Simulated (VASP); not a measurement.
# LiTi (Imma) in VASP: further runs

Runs on LiTi. Level: PBEsol. Tasks: single point, relaxation of cell and atoms.

Program: VASP 6.6.1. These are calculated values, not measurements. Logs are shortened: lines on timing, memory, paths and dates and some standing lists are left out, and cuts for length are marked.

## (1) The cell of the first run

The structure is orthorhombic, space group Imma (No. 74). The conventional cell has a = 5.712 Å, b = 7.684 Å, c = 5.896 Å, α = 90.00°, β = 90.00°, γ = 90.00°. Ti (site symmetry 2/m) has 6 Ti at 2.81 to 3.84 Å and 8 Li at 2.81 to 2.95 Å within 3.9 Å. Ti (site symmetry 2/m) has 6 Ti at 2.81 to 2.86 Å and 8 Li at 2.81 to 3.84 Å within 3.9 Å. Li (site symmetry 2/m) has 8 Ti at 2.81 to 3.84 Å and 6 Li at 2.81 to 2.86 Å within 3.9 Å. Within 3.9 Å of Li (site symmetry 2/m) lie 8 Ti at 2.81 to 2.95 Å and 6 Li at 2.81 to 3.84 Å.

## (2) Single point, PBEsol

Input file INCAR:

```
ALGO     = Normal         # electronic algorithm
EDIFF    = 1E-7           # SCF threshold, eV
ENCUT    = 520            # plane-wave cutoff, eV
GGA      = PS             # functional
ISIF     = 2              # what is computed and relaxed
ISMEAR   = -1             # smearing method
LASPH    = True           # aspherical terms in the spheres
LCHARG   = False          # write CHGCAR
LREAL    = False          # projectors in reciprocal space
LWAVE    = False          # write WAVECAR
NBANDS   = 40             # bands
NELM     = 60             # most SCF steps
PREC     = Accurate       # precision mode
SIGMA    = 0.1            # smearing width, eV
```

Input file KPOINTS:

```
k-points
0
Gamma
  5 5 5
```

Input file POSCAR:

```
LiTi
1.0
   -0.0647990716      3.8418759159      4.1041436246
    4.0393445530      0.0000000000      4.0393445530
    4.1041436246      3.8418759159     -0.0647990716
Ti Li
4 4
Direct
    0.0000000000      0.0000000000      0.0000000000
    0.5000000000      0.0000000000      0.0000000000
    0.5000000000      0.5000000000      0.0000000000
    0.5000000000      0.5000000000      0.5000000000
    0.0000000000      0.0000000000      0.5000000000
    0.0000000000      0.5000000000      0.0000000000
    0.0000000000      0.5000000000      0.5000000000
    0.5000000000      0.0000000000      0.5000000000
```

Potentials or basis: VASP PAW PBE potentials, release 64 (Ti_sv, Li_sv).

The run is started by

```bash
cat potpaw_PBE.64/Ti_sv/POTCAR potpaw_PBE.64/Li_sv/POTCAR > POTCAR
mpirun -np 1 vasp_std > vasp.out
```

OUTCAR:

```text
EDIFF = 1E-7
   ENCUT = 520
   GGA = PS
   ISIF = 2
   ISMEAR = -1
   LASPH = True
   LREAL = False
   NELM = 60
   PREC = Accurate

 ion  position               nearest neighbor table
   1  0.000  0.000  0.000-   2 2.81   2 2.81   3 2.81   3 2.81
   2  0.500  0.000  0.000-   1 2.81   1 2.81   4 2.81   4 2.81   3 2.86   3 2.86
   3  0.500  0.500  0.000-   4 2.81   4 2.81   1 2.81   1 2.81   2 2.86   2 2.86
   4  0.500  0.500  0.500-   3 2.81   3 2.81   2 2.81   2 2.81
   5  0.000  0.000  0.500-
   6  0.000  0.500  0.000-
   7  0.000  0.500  0.500-
   8  0.500  0.000  0.500-

  LATTYP: Found a body centered orthorhombic cell.
 ALAT       =     5.7124958500
 B/A-ratio  =     1.0320839536
 C/A-ratio  =     1.3450778843

  Lattice vectors:

 A1 = (   4.1041436246,  -3.8418759159,  -0.0647990716)
 A2 = (  -4.1041436246,  -3.8418759159,   0.0647990716)
 A3 = (   0.0647990716,   3.8418759159,  -4.1041436246)

Analysis of symmetry for initial positions (statically):
=====================================================================
 Subroutine PRICEL returns:
 Original cell was already a primitive cell.

 Routine SETGRP: Setting up the symmetry group for a
 body centered orthorhombic supercell.

 Subroutine GETGRP returns: Found  8 space group operations
 (whereof  4 operations were pure point group operations)
 out of a pool of  8 trial point group operations.

The static configuration has the point symmetry C_2h.
 The point group associated with its full space group is D_2h.

Analysis of symmetry for dynamics (positions and initial velocities):
=====================================================================
 Subroutine PRICEL returns:
 Original cell was already a primitive cell.

 Routine SETGRP: Setting up the symmetry group for a
 body centered orthorhombic supercell.

 Subroutine GETGRP returns: Found  8 space group operations
 (whereof  4 operations were pure point group operations)
 out of a pool of  8 trial point group operations.

The dynamic configuration has the point symmetry C_2h.
 The point group associated with its full space group is D_2h.

 Subroutine INISYM returns: Found  8 space group operations
 (whereof  4 operations are pure point group operations),
 and found     1 'primitive' translations

[... 110 lines left out ...]
   IBRION =     -1    ionic relax: 0-MD 1-quasi-New 2-CG
   NFREE  =      0    steps in history (QN), initial steepest desc. (CG)
   ISIF   =      2    stress and relaxation
   ISYM   =      2    0-nonsym 1-usesym 2-fastsym
   POTIM  = 0.5000    time-step for ionic-motion
   TEBEG  =    0.0;   TEEND  =   0.0 temperature during run
   PSTRESS=    0.0 pullay stress
   NELECT =      60.0000    total number of electrons
   NUPDOWN=      -1.0000    fix difference up-down
   EMIN   =  10.00;   EMAX   =-10.00  energy-range for DOS
   EFERMI =   0.00;   METHOD = LEGACY
   ISMEAR =    -1;   SIGMA  =   0.10  broadening in eV -4-tet -1-fermi 0-gaus
   EFERMI_NEDOS =   21; number of points for ismear=-14 and -15
   IALGO  =     38    algorithm
   IMIX   =      4    mixing-type and parameters
     AMIX     =   0.40;   BMIX     =  1.00
     AMIX_MAG =   1.60;   BMIX_MAG =  1.00
  volume/ion in A,a.u.               =      16.17       109.15
  Fermi-wavevector in a.u.,A,eV,Ry     =   1.267132  2.394532 21.845834  1.605624
  Thomas-Fermi vector in A             =   2.400296
   LORBIT       =      0    0 simple, 1 ext, 2 COOP (PROOUT), +10 PAW based schemes
   GGA     = PS    functional components
   LHFCALC =     F    Hartree Fock is set to
   AEXX    =    0.0000 exact exchange contribution
   IVDW    =     0    specifies the selected vdW correction
   LEPSILON=     F    determine dielectric tensor
   LRPA    =     F    only Hartree local field effects (RPA)
 non-spin polarized calculation
  energy-cutoff  :      520.00
  volume of cell :      129.39
 maximum number of plane-waves:      3507
 NGX is ok and might be reduce to    42
   NGX = 21   NGY = 21   NGZ = 21

 number of electron      59.9999986 magnetization

 Free energy of the ion-electron system (eV)
  ---------------------------------------------------
  ext. energy  EPLUGINS =         0.00000000
  ---------------------------------------------------
  free energy    TOTEN  =       -37.79579449 eV

  energy without entropy =      -37.41342173  energy(sigma->0) =      -37.60460811

 E-fermi :   4.8187     XC(G=0):  -9.9229

 val. band max:        4.8054884830   @ k =   0.2000   0.4000   0.2000
 cond. band min:       4.8197451144   @ k =  -0.2000   0.4000   0.0000
 fundamental gap:      0.0142566314
 Fermi energy:         4.8187399359

 k-point     1 :       0.0000    0.0000    0.0000
  band No.  band energies     occupation
      1     -51.7175      2.00000
      2     -51.7011      2.00000
      3     -51.4580      2.00000
      4     -51.4220      2.00000
      5     -39.7602      2.00000
      6     -39.7446      2.00000
[... 1021 lines left out ...]
     39       6.7349      0.00000
     40       6.9276      0.00000

 [... further k-points ...]

------------------------ aborting loop because EDIFF is reached ----------------------------------------

  FORCE on cell =-STRESS in cart. coord.  units (eV):
  Direction    XX          YY          ZZ          XY          YZ          ZX
  --------------------------------------------------------------------------------------
  -------------------------------------------------------------------------------------
  Total       -0.0967105     -0.1280629     -0.0967105      0.0000000      0.0000000     -0.0126642
  in kB       -1.1974958     -1.5857096     -1.1974958      0.0000000      0.0000000     -0.1568114
  external PRESSURE =      -1.3269004 kB  Pullay stress =       0.0000000 kB

 VOLUME and BASIS-vectors are now :
 -----------------------------------------------------------------------------
  energy-cutoff  :      520.00
  volume of cell :      129.39
      direct lattice vectors                 reciprocal lattice vectors
    -0.064799072  3.841875916  4.104143625    -0.119934486  0.130144755  0.119934486
     4.039344553  0.000000000  4.039344553     0.123782459 -0.130144755  0.123782459
     4.104143625  3.841875916 -0.064799072     0.119934486  0.130144755 -0.119934486

 POSITION                                       TOTAL-FORCE (eV/Angst)
 -----------------------------------------------------------------------------------
      0.00000      0.00000      0.00000         0.000000     -0.000000      0.000000
     -0.03240      1.92094      2.05207        -0.000000      0.000000      0.000000
      1.98727      1.92094      4.07174         0.000000     -0.000000     -0.000000
      4.03934      3.84188      4.03934         0.000000     -0.000000     -0.000000
      2.05207      1.92094     -0.03240         0.000000     -0.000000      0.000000
      2.01967      0.00000      2.01967         0.000000     -0.000000      0.000000
      4.07174      1.92094      1.98727         0.000000     -0.000000      0.000000
      2.01967      3.84188      2.01967         0.000000     -0.000000      0.000000
 -----------------------------------------------------------------------------------
    total drift:                               -0.000000     -0.000000      0.000000

  FREE ENERGIE OF THE ION-ELECTRON SYSTEM (eV)
  ---------------------------------------------------
  free  energy   TOTEN  =       -37.7957944922 eV

  energy  without entropy=      -37.4134217304  energy(sigma->0) =      -37.60460811
```

OSZICAR:

```text
N       E                     dE             d eps       ncg     rms          rms(c)
DAV:   1     0.715683706986E+03    0.71568E+03   -0.29268E+04  2160   0.173E+03
DAV:   2     0.582820748759E+02   -0.65740E+03   -0.64344E+03  2160   0.541E+02
DAV:   3    -0.298874044743E+02   -0.88169E+02   -0.84952E+02  3744   0.157E+02
DAV:   4    -0.437153835029E+02   -0.13828E+02   -0.13612E+02  3432   0.563E+01
DAV:   5    -0.452855317889E+02   -0.15701E+01   -0.15673E+01  3632   0.152E+01    0.171E+01
DAV:   6    -0.383268272532E+02    0.69587E+01   -0.62192E+01  3128   0.427E+01    0.660E+00
DAV:   7    -0.377851629328E+02    0.54166E+00   -0.72613E+00  3000   0.144E+01    0.420E+00
DAV:   8    -0.378081910896E+02   -0.23028E-01   -0.11040E+00  3376   0.972E+00    0.374E+00
DAV:   9    -0.377764620134E+02    0.31729E-01   -0.60833E-01  3224   0.488E+00    0.131E+00
DAV:  10    -0.377899954501E+02   -0.13533E-01   -0.78159E-02  3200   0.215E+00    0.648E-01
DAV:  11    -0.377955906069E+02   -0.55952E-02   -0.17737E-02  2744   0.949E-01    0.102E-01
DAV:  12    -0.377957876295E+02   -0.19702E-03   -0.30993E-03  3680   0.287E-01    0.648E-02
DAV:  13    -0.377957987079E+02   -0.11078E-04   -0.17789E-04  2912   0.841E-02    0.190E-02
DAV:  14    -0.377957944809E+02    0.42270E-05   -0.28196E-05  3864   0.250E-02    0.140E-02
DAV:  15    -0.377957940388E+02    0.44216E-06   -0.26890E-06  2832   0.105E-02    0.448E-03
DAV:  16    -0.377957944286E+02   -0.38986E-06   -0.49956E-07  2552   0.365E-03    0.936E-04
DAV:  17    -0.377957944922E+02   -0.63552E-07   -0.29914E-08  1728   0.131E-03
   1 F= -.37795794E+02 E0= -.37604608E+02  d E =-.382373E+00
```

stdout:

```text
POSCAR found type information on POSCAR TiLi
 POSCAR found :  2 types and       8 ions
 scaLAPACK will be used
 -----------------------------------------------------------------------------
|                                                                             |
|                                                                             |
|     You enforced a specific xc type in the INCAR file but a different       |
|     I HOPE YOU KNOW WHAT YOU ARE DOING!                                     |
|                                                                             |
 -----------------------------------------------------------------------------

 LDA part: xc-table for (Slater+PW92), standard interpolation
 POSCAR, INCAR and KPOINTS ok, starting setup
 FFT: planning ... GRIDC
 FFT: planning ... GRID_SOFT
 FFT: planning ... GRID
 WAVECAR not read
 entering main loop
```

It took 3.9 min on 1 thread of Intel Xeon 6975P-C (Granite Rapids), shared host; peak memory 0.31 GiB.

What came out:

```yaml
Free_energy: -37.7958 eV
Band_gap_on_the_k_mesh: zero (bands 30 and 31 overlap by 0.36 eV)
```

Levels at points of the mesh, in eV from the Fermi level:
| k point | band 26 | band 27 | band 28 | band 29 | band 30 | band 31 | band 32 | band 33 | band 34 | band 35 |
| --- | --- | --- | --- | --- | --- | --- | --- | --- | --- | --- |
| (0.00, 0.00, 0.00) | -0.98 | -0.70 | -0.28 | -0.27 | 0.26 | 0.29 | 0.53 | 0.61 | 0.77 | 1.45 |

Caveat: the cutoff is under 1.25 times the usual one of these potentials, so pressure, stress and relaxed cells hold a basis-set (Pulay) error; the PAW data sets were made with another functional, which shifts forces and pressure a little.

## (3) Relaxation of cell and atoms, PBEsol

Input file INCAR:

```
PREC     = Accurate       # precision mode
ENCUT    = 600            # plane-wave cutoff, eV
EDIFF    = 1E-6           # SCF threshold, eV
ISMEAR   = -1             # smearing method
SIGMA    = 0.1            # smearing width, eV
LREAL    = False          # projectors in reciprocal space
LASPH    = True           # aspherical terms in the spheres
NELM     = 80             # most SCF steps
ALGO     = Normal         # electronic algorithm
ISIF     = 3              # what is computed and relaxed
LWAVE    = False          # write WAVECAR
LCHARG   = False          # write CHGCAR
GGA      = PS             # functional
IBRION   = 2              # ionic algorithm
NSW      = 80             # ionic steps
EDIFFG   = -0.02          # ionic threshold
```

Input file KPOINTS:

```
Automatic mesh
0
Gamma
  5 5 5
```

POSCAR is that of step 2.

Potentials or basis: VASP PAW PBE potentials, release 64 (Ti_sv, Li_sv).

The run is started by

```bash
cat potpaw_PBE.64/Ti_sv/POTCAR potpaw_PBE.64/Li_sv/POTCAR > POTCAR
mpirun -np 1 vasp_std > vasp.out
```

Run time: 6 min. Hardware: 1 thread of Intel Xeon 6975P-C (Granite Rapids), shared host; peak memory 0.4 GiB.

It converged, with:

```yaml
Free_energy: -37.8002 eV
Relaxed_volume: 16.13 Å³/atom
Relaxed_cell: a = 5.617 Å, b = 5.708 Å, c = 5.617 Å, α = 59.47°, β = 63.26°, γ = 59.47°
Space_group_after_relaxing_to_0.1_Å: Imma (No. 74)
Energy_gained_by_relaxing: 0.0 meV/atom
Ionic_steps: 2
Pressure_after_relaxing: 0.0 GPa
Band_gap_on_the_k_mesh: zero (bands 30 and 31 overlap by 0.36 eV)
```

The path:
| step | energy change (eV) | largest force (eV/Å) | pressure (GPa) | volume (Å³) |
| --- | --- | --- | --- | --- |
| 1 | 0.0000 | 0.0000 | -0.17 | 129.39 |
| 2 | -0.0002 | 0.0000 | -0.04 | 129.08 |

Final structure:
```
Ti Li
1.0
    -0.06502    3.83817    4.10109
     4.03607    0.00000    4.03607
     4.10109    3.83817   -0.06502
Ti Li
4 4
Direct
  0.00000 0.00000 0.00000
  0.50000 0.00000 0.00000
  0.50000 0.50000 0.00000
  0.50000 0.50000 0.50000
  0.00000 0.00000 0.50000
  0.00000 0.50000 0.00000
  0.00000 0.50000 0.50000
  0.50000 0.00000 0.50000
```

Levels at points of the mesh, in eV from the Fermi level:
```tsv
k point	band 27	band 28	band 29	band 30	band 31	band 32	band 33	band 34
(0.00, 0.00, 0.00)	-0.71	-0.28	-0.27	0.26	0.29	0.53	0.61	0.77
```

Caveat: the cutoff is under 1.25 times the usual one of these potentials, so pressure, stress and relaxed cells hold a basis-set (Pulay) error; the PAW data sets were made with another functional, which shifts forces and pressure a little.
